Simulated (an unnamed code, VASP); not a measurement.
# SnS2 in two plane-wave programs

Wanted: the spread between two codes on one cell, functional and k mesh. The cell is taken from a series of runs on this material, whose earlier steps may have relaxed, scaled, displaced or heated it; both programs get it as it stands.

Method: plane waves, with VASP 6.6.1 beside it; PBE, in the unnamed code.

### 1. Set-up

The cell holds 3 atoms: 1 Sn and 2 S. Its edges and angles: a = 3.701 Å, b = 3.646 Å, c = 29.504 Å, α = 90.0°, β = 90.0°, γ = 120.5°. Vacuum lies along c.

### 2. VASP: zone-centre phonons, PBE, pair 1

Second derivatives magnify differences that forces hide, and they need a tight electronic threshold.

Lines of VASP's logs that name or quote its potential files are left out.

Input file INCAR:

```
SYSTEM = SnS2
PREC = Accurate
ENCUT = 500
EDIFF = 1E-08
NELM = 120
ISMEAR = 0
SIGMA = 0.01
LREAL = .FALSE.
ALGO = Normal
GGA = PE
NBANDS = 19
LORBIT = 11
LWAVE = .FALSE.
LCHARG = .FALSE.
ISIF = 2
IBRION = 8
LASPH = .TRUE.
GGA_COMPAT = .FALSE.
EFERMI = MIDGAP
NELMDL = -8
KPAR = 2
```

Input file POSCAR:

```
SnS2
1.0
    3.7014757281      0.0000000000      0.0000000000
   -1.8507378641      3.1414605718      0.0000000000
    0.0000000000      0.0000000000     29.5040000000
Sn S
1 2
Direct
    0.0000000000      0.0000000000      0.3389370933
    0.3337066172      0.6674132343      0.3894778831
    0.6662933828      0.3325867657      0.2883963035
```

Input file KPOINTS:

```
Automatic mesh
0
Gamma
9 9 1
0 0 0
```

The projector-augmented-wave data sets are Sn_d and S (PBE family, release 64).

Run with:

```
> mpirun -np 2 vasp_std
```

Numbers of over 12 decimals in the logs are rounded to 6 here.

Output:

```text
[banner, memory and clock lines left out]
running    2 mpi-ranks, on    1 nodes
 distrk:  each k-point on    1 cores,    2 groups
 distr:  one band on    1 cores,    1 groups

 POSCAR found type information on POSCAR SnS
 POSCAR found :  2 types and       3 ions
 LDA part: xc-table for (Slater+PW92), standard interpolation
 POSCAR, INCAR and KPOINTS ok, starting setup
 FFT: planning ... GRIDC
 FFT: planning ... GRID_SOFT
 FFT: planning ... GRID
 WAVECAR not read
 entering main loop
       N       E                     dE             d eps       ncg     rms          rms(c)
DAV:   1     0.186974114189E+03    0.18697E+03   -0.10485E+04  1134   0.101E+03
DAV:   2     0.104616395627E+02   -0.17651E+03   -0.17180E+03  1251   0.223E+02
DAV:   3    -0.130072042855E+02   -0.23469E+02   -0.23402E+02  1198   0.940E+01
DAV:   4    -0.137083849173E+02   -0.70118E+00   -0.70033E+00  1408   0.196E+01
DAV:   5    -0.137203008750E+02   -0.11916E-01   -0.11913E-01  1416   0.254E+00
DAV:   6    -0.137206665391E+02   -0.36566E-03   -0.36566E-03  1450   0.343E-01
DAV:   7    -0.137206709013E+02   -0.43622E-05   -0.43621E-05  1490   0.385E-02
DAV:   8    -0.137206710461E+02   -0.14478E-06   -0.14479E-06  1453   0.626E-03    0.831E+00
DAV:   9    -0.132282838932E+02    0.49239E+00   -0.11106E+00  1446   0.112E+01    0.609E+00
DAV:  10    -0.132175176121E+02    0.10766E-01   -0.48552E-01  1215   0.461E+00    0.900E-01
DAV:  11    -0.132021611432E+02    0.15356E-01   -0.83635E-02  1347   0.282E+00    0.704E-01
DAV:  12    -0.132026809448E+02   -0.51980E-03   -0.53612E-03  1093   0.477E-01    0.160E-01
DAV:  13    -0.132026989652E+02   -0.18020E-04   -0.64062E-04  1353   0.251E-01    0.107E-01
DAV:  14    -0.132027658865E+02   -0.66921E-04   -0.12732E-04  1155   0.724E-02    0.358E-02
[...]
DAV:  22    -0.132029245661E+02   -0.37725E-05   -0.45989E-08  1071   0.736E-04    0.103E-03
DAV:  23    -0.132029266160E+02   -0.20498E-05   -0.37651E-08  1074   0.596E-04    0.649E-04
DAV:  24    -0.132029276030E+02   -0.98703E-06   -0.12311E-08  1003   0.470E-04    0.113E-04
DAV:  25    -0.132029279002E+02   -0.29715E-06   -0.13118E-09  1140   0.194E-04    0.113E-04
DAV:  26    -0.132029281968E+02   -0.29663E-06   -0.20423E-09  1032   0.152E-04    0.683E-05
DAV:  27    -0.132029283249E+02   -0.12813E-06   -0.75518E-10  1067   0.120E-04    0.483E-05
DAV:  28    -0.132029283700E+02   -0.45111E-07   -0.77626E-11  1059   0.635E-05    0.231E-05
DAV:  29    -0.132029283777E+02   -0.76930E-08    0.23580E-10   956   0.360E-05
   1 F= -.13202928E+02 E0= -.13202928E+02  d E =0.000000E+00
 Linear response reoptimize wavefunctions to high precision
DAV:   1    -0.132029283798E+02   -0.20700E-08    0.27101E-10  1018   0.255E-05
DAV:   2    -0.132029283799E+02   -0.65484E-10    0.26865E-10   736   0.929E-06
 Linear response DOF=           6
 Linear response progress:
  Degree of freedom:   1/  6
       N       E                     dE             d eps       ncg     rms          rms(c)
RMM:   1    -0.207014507845E+00   -0.20701E+00    0.93987E-01  1139   0.140E+01
RMM:   2    -0.212299163321E+00   -0.52847E-02   -0.15396E-02  1709   0.967E-01    0.998E-02
RMM:   3    -0.212150609060E+00    0.14855E-03   -0.13707E-03  1835   0.257E-01    0.565E-02
RMM:   4    -0.211817725918E+00    0.33288E-03   -0.14719E-04  1861   0.898E-02    0.223E-02
RMM:   5    -0.211704581424E+00    0.11314E-03   -0.25384E-05  1884   0.356E-02    0.641E-03
RMM:   6    -0.211709152527E+00   -0.45711E-05   -0.30071E-06  2031   0.134E-02    0.212E-03
RMM:   7    -0.211717189318E+00   -0.80368E-05   -0.48864E-07  2052   0.510E-03    0.462E-04
RMM:   8    -0.211720851813E+00   -0.36625E-05   -0.68141E-08  2130   0.213E-03    0.743E-05
RMM:   9    -0.211721335299E+00   -0.48349E-06   -0.15382E-08  2068   0.872E-04    0.490E-05
RMM:  10    -0.211721320098E+00    0.15200E-07    0.71399E-09  2144   0.379E-04    0.324E-05
RMM:  11    -0.211721398556E+00   -0.78458E-07   -0.27701E-08  2049   0.183E-04    0.190E-05
RMM:  12    -0.211721211669E+00    0.18689E-06    0.42296E-08  2135   0.895E-05    0.378E-06
RMM:  13    -0.211721205467E+00    0.62017E-08    0.34599E-08  2095   0.473E-05    0.555E-06
 first order change of Fermi-energy   0.82567E-04
 force on displaced ion       1 direction 1 :  -5.675   0.000   0.000
 Linear response progress:
  Degree of freedom:   2/  6
       N       E                     dE             d eps       ncg     rms          rms(c)
RMM:   1    -0.206726013253E+00   -0.20673E+00    0.95574E-01  1138   0.141E+01
RMM:   2    -0.211997412885E+00   -0.52714E-02   -0.15739E-02  1705   0.977E-01    0.101E-01
RMM:   3    -0.211853962389E+00    0.14345E-03   -0.13766E-03  1871   0.258E-01    0.573E-02
RMM:   4    -0.211517284963E+00    0.33668E-03   -0.14029E-04  1866   0.887E-02    0.223E-02
RMM:   5    -0.211408643298E+00    0.10864E-03   -0.24541E-05  1916   0.349E-02    0.666E-03
RMM:   6    -0.211410422919E+00   -0.17796E-05   -0.28770E-06  2076   0.134E-02    0.238E-03
RMM:   7    -0.211418266831E+00   -0.78439E-05   -0.44901E-07  2108   0.500E-03    0.572E-04
RMM:   8    -0.211422824431E+00   -0.45576E-05   -0.93918E-09  2118   0.202E-03    0.124E-04
RMM:   9    -0.211422911872E+00   -0.87441E-07   -0.60891E-08  2088   0.823E-04    0.547E-05
RMM:  10    -0.211423254435E+00   -0.34256E-06   -0.52824E-09  2146   0.372E-04    0.190E-05
[...]
RMM:  14    -0.211423245231E+00   -0.27376E-08    0.80101E-09  2117   0.266E-05    0.220E-06
 first order change of Fermi-energy   0.29241E-03
 force on displaced ion       1 direction 2 :   0.000  -6.303  -0.494
 Linear response progress:
  Degree of freedom:   3/  6
       N       E                     dE             d eps       ncg     rms          rms(c)
RMM:   1    -0.238707729386E+00   -0.23871E+00    0.10232E+00  1156   0.148E+01
RMM:   2    -0.242518472115E+00   -0.38107E-02   -0.17681E-02  1769   0.971E-01    0.203E-01
RMM:   3    -0.241213138032E+00    0.13053E-02   -0.17571E-03  1922   0.308E-01    0.108E-01
RMM:   4    -0.240411533726E+00    0.80160E-03   -0.39519E-04  1871   0.132E-01    0.513E-02
RMM:   5    -0.239983217500E+00    0.42832E-03   -0.23020E-04  1937   0.765E-02    0.194E-02
RMM:   6    -0.239908273389E+00    0.74944E-04   -0.46546E-05  2019   0.313E-02    0.787E-03
RMM:   7    -0.239984138444E+00   -0.75865E-04   -0.20709E-05  1919   0.124E-02    0.126E-03
RMM:   8    -0.239994507258E+00   -0.10369E-04   -0.58930E-06  2070   0.447E-03    0.870E-04
RMM:   9    -0.239999527506E+00   -0.50202E-05   -0.14994E-06  1914   0.173E-03    0.282E-04
RMM:  11    -0.240001361550E+00   -0.10095E-05    0.35707E-07  1851   0.663E-04    0.211E-04
RMM:  12    -0.239999987241E+00    0.13743E-05   -0.37962E-07  1979   0.290E-04    0.996E-05
RMM:  13    -0.239999461448E+00    0.52579E-06   -0.53087E-07  1974   0.158E-04    0.544E-05
RMM:  14    -0.239999457555E+00    0.38929E-08    0.20430E-08  1999   0.775E-05    0.393E-05
 first order change of Fermi-energy   0.27119E-03
 force on displaced ion       1 direction 3 :   0.000  -0.494 -18.880
 Linear response progress:
  Degree of freedom:   4/  6
       N       E                     dE             d eps       ncg     rms          rms(c)
RMM:   1    -0.101908050971E+00   -0.10191E+00    0.14930E-02  3605   0.186E+00
RMM:   2    -0.101116759548E+00    0.79129E-03   -0.33510E-03  2805   0.377E-01    0.125E-01
RMM:   3    -0.101488492434E+00   -0.37173E-03   -0.34166E-04  2980   0.120E-01    0.573E-02
RMM:   4    -0.101863719694E+00   -0.37523E-03   -0.90809E-05  3083   0.578E-02    0.148E-02
RMM:   5    -0.101938990479E+00   -0.75271E-04   -0.66467E-06  3187   0.182E-02    0.692E-03
RMM:   6    -0.101921929192E+00    0.17061E-04   -0.10944E-06  3182   0.623E-03    0.318E-03
RMM:   7    -0.101935455550E+00   -0.13526E-04   -0.71850E-07  3185   0.269E-03    0.282E-04
RMM:   8    -0.101933279096E+00    0.21765E-05    0.25272E-07  3385   0.804E-04    0.175E-04
RMM:   9    -0.101932505105E+00    0.77399E-06    0.81359E-08  3298   0.292E-04    0.371E-05
RMM:  10    -0.101933088668E+00   -0.58356E-06   -0.24225E-07  3399   0.112E-04    0.236E-05
RMM:  11    -0.101933114997E+00   -0.26329E-07    0.47966E-07  3469   0.400E-05    0.110E-05
RMM:  12    -0.101933080748E+00    0.34249E-07    0.49711E-08  3494   0.188E-05    0.196E-06
RMM:  13    -0.101933088837E+00   -0.80898E-08   -0.62863E-08  3100   0.108E-05    0.122E-06
 first order change of Fermi-energy  -0.14894E-03
 force on displaced ion       2 direction 1 :  -3.420  -0.003   0.001
 Linear response progress:
  Degree of freedom:   5/  6
       N       E                     dE             d eps       ncg     rms          rms(c)
RMM:   1    -0.101646068893E+00   -0.10165E+00    0.12581E-02  2188   0.187E+00
RMM:   2    -0.100680176946E+00    0.96589E-03   -0.32491E-03  1719   0.380E-01    0.125E-01
RMM:   3    -0.101072250529E+00   -0.39207E-03   -0.34885E-04  1816   0.121E-01    0.573E-02
RMM:   4    -0.101451847333E+00   -0.37960E-03   -0.87391E-05  1879   0.570E-02    0.149E-02
RMM:   5    -0.101533873699E+00   -0.82026E-04   -0.87219E-06  1955   0.187E-02    0.715E-03
RMM:   6    -0.101515392492E+00    0.18481E-04   -0.10730E-06  1945   0.629E-03    0.317E-03
RMM:   7    -0.101528368025E+00   -0.12976E-04   -0.20086E-07  1909   0.258E-03    0.367E-04
RMM:   8    -0.101526595297E+00    0.17727E-05   -0.10153E-08  2070   0.788E-04    0.180E-04
RMM:   9    -0.101525873380E+00    0.72192E-06   -0.29688E-08  1986   0.246E-04    0.363E-05
RMM:  10    -0.101526497577E+00   -0.62420E-06   -0.13906E-07  2040   0.106E-04    0.241E-05
RMM:  11    -0.101526487765E+00    0.98123E-08    0.49472E-07  2124   0.438E-05    0.921E-06
RMM:  12    -0.101526460432E+00    0.27333E-07    0.44324E-09  2042   0.222E-05    0.304E-06
RMM:  13    -0.101526486098E+00   -0.25666E-07   -0.71896E-09  1990   0.198E-05    0.392E-06
RMM:  14    -0.101526483532E+00    0.25662E-08    0.16563E-08  1894   0.168E-05    0.210E-06
 first order change of Fermi-energy  -0.18570E+00
 force on displaced ion       2 direction 2 :   0.000  -3.673  -0.177
 Linear response progress:
  Degree of freedom:   6/  6
       N       E                     dE             d eps       ncg     rms          rms(c)
RMM:   1    -0.144011504188E+00   -0.14401E+00    0.21101E-03  2207   0.196E+00
RMM:   2    -0.140755926202E+00    0.32556E-02   -0.33706E-03  1828   0.349E-01    0.184E-01
RMM:   3    -0.140573175018E+00    0.18275E-03   -0.37485E-04  1865   0.116E-01    0.744E-02
RMM:   4    -0.140565135748E+00    0.80393E-05   -0.93778E-05  1940   0.551E-02    0.354E-02
RMM:   5    -0.140582397028E+00   -0.17261E-04   -0.23095E-05  1895   0.268E-02    0.127E-02
RMM:   6    -0.140568232309E+00    0.14165E-04   -0.35097E-06  1978   0.980E-03    0.418E-03
RMM:   7    -0.140562158861E+00    0.60734E-05   -0.47671E-07  1883   0.449E-03    0.931E-04
RMM:   8    -0.140565528063E+00   -0.33692E-05   -0.16396E-07  1843   0.172E-03    0.603E-04
RMM:   9    -0.140566836893E+00   -0.13088E-05    0.11099E-08  1911   0.662E-04    0.277E-04
RMM:  10    -0.140567310489E+00   -0.47360E-06    0.11442E-07  1747   0.533E-04    0.144E-04
RMM:  11    -0.140567574087E+00   -0.26360E-06    0.14466E-07  2046   0.245E-04    0.821E-05
RMM:  12    -0.140568526340E+00   -0.95225E-06   -0.19739E-07  1926   0.353E-04    0.740E-05
RMM:  13    -0.140568885284E+00   -0.35894E-06   -0.70041E-07  2001   0.185E-04    0.234E-05
RMM:  14    -0.140569113005E+00   -0.22772E-06    0.17450E-07  1838   0.140E-04    0.924E-06
RMM:  15    -0.140569187444E+00   -0.74438E-07    0.48865E-08  1952   0.648E-05    0.727E-06
RMM:  16    -0.140569223051E+00   -0.35608E-07    0.14100E-07  1926   0.508E-05    0.355E-06
RMM:  17    -0.140569218435E+00    0.46167E-08   -0.25426E-08  1910   0.371E-05    0.225E-06
 first order change of Fermi-energy   0.11963E+00
 force on displaced ion       2 direction 3 :   0.000  -0.184 -10.046
 Linear response finished
```

Hardware: 2 MPI ranks of Intel Xeon Platinum 8488C (Sapphire Rapids), shared host.

Parts of OUTCAR (step 2):

```text
ion  position               nearest neighbor table
   1  0.000  0.000  0.339-   3 2.57   2 2.57   3 2.60   2 2.60   3 2.60   2 2.60
   2  0.334  0.667  0.389-   1 2.57   1 2.60   1 2.60
   3  0.666  0.333  0.288-   1 2.57   1 2.60   1 2.60

  LATTYP: Found a base centered orthorhombic cell.
 ALAT       =     3.7014757281
 B/A-ratio  =     1.6974097914
 C/A-ratio  =     7.9708749070

 Subroutine GETGRP returns: Found  4 space group operations
 (whereof  2 operations were pure point group operations)

The static configuration has the point symmetry C_1h.
 The point group associated with its full space group is C_2h.

 Found     25 irreducible k-points:

   k-points           NKPTS =     25   k-points in BZ     NKDIM =     25   number of bands    NBANDS=     19

   dimension x,y,z NGX =    28 NGY =   28 NGZ =  216
   dimension x,y,z NGXF=    56 NGYF=   56 NGZF=  432

   ENCUT  =  500.0 eV  36.75 Ry    6.06 a.u.   6.75  6.65 53.79*2*pi/ulx,y,z

   NELECT =      26.0000    total number of electrons

 k-points in reciprocal lattice and weights: Automatic mesh
   0.00000000  0.00000000  0.00000000       0.012
   0.11111111 -0.00000000  0.00000000       0.049
   0.22222222 -0.00000000  0.00000000       0.049
   0.33333333  0.00000000  0.00000000       0.049
   0.44444444 -0.00000000  0.00000000       0.049
   0.00000000  0.11111111  0.00000000       0.025
   0.11111111  0.11111111  0.00000000       0.049
   0.22222222  0.11111111  0.00000000       0.049
   0.33333333  0.11111111  0.00000000       0.049
[...]
0.00000000  0.44444444  0.00000000       0.025
   0.11111111  0.44444444  0.00000000       0.025

 average (electrostatic) potential at core
       1-110.8663       2 -94.7941       3 -94.7941

  Total        0.2098545      1.0105617     -0.0444220     -0.0000000     -0.0028175      0.0000000
  in kB        0.9800347      4.7193915     -0.2074537     -0.0000000     -0.0131581      0.0000000
  external PRESSURE =       1.8306575 kB  Pullay stress =       0.0000000 kB

  energy-cutoff  :      500.00
  volume of cell :      343.07
      direct lattice vectors                 reciprocal lattice vectors
     3.701475728  0.000000000  0.000000000     0.270162517  0.159161635  0.000000000
    -1.850737864  3.141460572  0.000000000     0.000000000  0.318323269  0.000000000
     0.000000000  0.000000000 29.504000000     0.000000000  0.000000000  0.033893709

 POSITION                                       TOTAL-FORCE (eV/Angst)
 -----------------------------------------------------------------------------------
      0.00000      0.00000     10.00000         0.000000      0.000000      0.000000
      0.00000      2.09665     11.49116         0.000000     -0.000923     -0.006820
      1.85074      1.04481      8.50884        -0.000000      0.000923      0.006820
 -----------------------------------------------------------------------------------
    total drift:                                0.000000     -0.000000      0.000080

 Eigenvectors and eigenvalues of the dynamical matrix
 ----------------------------------------------------

   1 f  =   10.521064 THz    66.105796 2PiTHz  350.944924 cm-1    43.511606 meV
             X         Y         Z           dx          dy          dz
      0.000000  0.000000 10.000000     0.000000   -0.023225   -0.592433
      0.000000  2.096652 11.491155    -0.000000    0.022195    0.568990
      1.850738  1.044808  8.508845    -0.000000    0.022195    0.568990

   2 f  =    9.024805 THz    56.704522 2PiTHz  301.035091 cm-1    37.323578 meV
             X         Y         Z           dx          dy          dz
      0.000000  0.000000 10.000000     0.000000   -0.000000   -0.000000
      0.000000  2.096652 11.491155    -0.000000    0.012580    0.706995
      1.850738  1.044808  8.508845     0.000000   -0.012580   -0.706995

   3 f  =    6.059099 THz    38.070441 2PiTHz  202.109782 cm-1    25.058408 meV
             X         Y         Z           dx          dy          dz
      0.000000  0.000000 10.000000    -0.000000    0.593162   -0.023277
      0.000000  2.096652 11.491155     0.000000   -0.568610    0.022168
      1.850738  1.044808  8.508845     0.000000   -0.568610    0.022168

   4 f  =    5.747538 THz    36.112849 2PiTHz  191.717248 cm-1    23.769899 meV
             X         Y         Z           dx          dy          dz
      0.000000  0.000000 10.000000    -0.594714   -0.000000    0.000000
      0.000000  2.096652 11.491155     0.568469    0.000000   -0.000000
      1.850738  1.044808  8.508845     0.568469    0.000000   -0.000000

   5 f  =    5.667687 THz    35.611126 2PiTHz  189.053677 cm-1    23.439658 meV
             X         Y         Z           dx          dy          dz
      0.000000  0.000000 10.000000     0.000000    0.000000   -0.000000
      0.000000  2.096652 11.491155     0.000000   -0.706995    0.012580
      1.850738  1.044808  8.508845    -0.000000    0.706995   -0.012580

   6 f  =    5.548723 THz    34.863653 2PiTHz  185.085466 cm-1    22.947663 meV
             X         Y         Z           dx          dy          dz
      0.000000  0.000000 10.000000     0.000000    0.000000   -0.000000
      0.000000  2.096652 11.491155    -0.707107   -0.000000    0.000000
      1.850738  1.044808  8.508845     0.707107    0.000000   -0.000000

   7 f/i=    0.008460 THz     0.053158 2PiTHz    0.282209 cm-1     0.034989 meV
             X         Y         Z           dx          dy          dz
      0.000000  0.000000 10.000000    -0.000000    0.017697    0.805090
      0.000000  2.096652 11.491155    -0.000000    0.009093    0.419137
      1.850738  1.044808  8.508845    -0.000000    0.009093    0.419137

   8 f/i=    0.010402 THz     0.065357 2PiTHz    0.346971 cm-1     0.043019 meV
             X         Y         Z           dx          dy          dz
      0.000000  0.000000 10.000000    -0.000000   -0.804553    0.017650
      0.000000  2.096652 11.491155    -0.000000   -0.419652    0.009138
      1.850738  1.044808  8.508845    -0.000000   -0.419652    0.009138

   9 f/i=    0.017652 THz     0.110911 2PiTHz    0.588808 cm-1     0.073003 meV
             X         Y         Z           dx          dy          dz
      0.000000  0.000000 10.000000     0.803937   -0.000000    0.000000
      0.000000  2.096652 11.491155     0.420526   -0.000000    0.000000
      1.850738  1.044808  8.508845     0.420526   -0.000000    0.000000

 ELASTIC MODULI CONTR FROM IONIC RELAXATION (kBar)
 Direction    XX          YY          ZZ          XY          YZ          ZX
 --------------------------------------------------------------------------------
 XX         -38.9445    -38.7896    -92.5081      0.0000      0.7875     -0.0000
 YY         -38.7896    -40.3600    -92.8331      0.0000     -9.5325      0.0000
 ZZ         -92.5081    -92.8331   -220.0202      0.0000     -2.2749      0.0000
 XY           0.0000      0.0000      0.0000     -0.2157      0.0000     -4.4913
 YZ           0.7875     -9.5325     -2.2749      0.0000    -61.7299      0.0000
 ZX          -0.0000      0.0000      0.0000     -4.4913      0.0000    -93.5126
 --------------------------------------------------------------------------------
```

[end of part 1 of 2]

[Lines on the potential files, build, host, timing and source positions are cut from VASP's logs without a mark.]

[Logs are printed without paths, hosts, clocks, repeated set-up lines and the standing remarks that a program may print on its own settings, such as how far it seeks lower states.]

[Hosts, paths, dates, database ids (printed as entryN), source tags and the programs' standing remarks are cut or masked in the printed files.]

[VASP runs that did not converge can be left out without a line of their own.]
